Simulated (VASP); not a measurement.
Consider the following.

```xyz
2
Lattice="1.8284 -3.2144 0.0000 1.8284 3.2144 0.0000 0.0000 0.0000 5.6438" Properties=species:S:1:pos:R:3 pbc="T T T"
Y      1.8284     1.0715     1.4110
Y      1.8284    -1.0715     4.2329
```

Method: PBE GGA, VASP's PBE PAW potentials (set 64) (plane waves; VASP). Numerical set-up: 480 eV cut-off, 10×10×6 Γ-centred mesh, first-order Methfessel-Paxton smearing of 0.10 eV, potentials Y_sv.

### Question
Give the stress tensor in GPa (positive for a compressed cell).

### Answer

```
-0.30   0.00   0.00
 0.00  -1.23   0.00
 0.00   0.00  -0.27
```
The pressure is its mean diagonal, -0.60 GPa.

The compound is Y in the hcp structure. This cell was strained or had an atom moved on purpose.
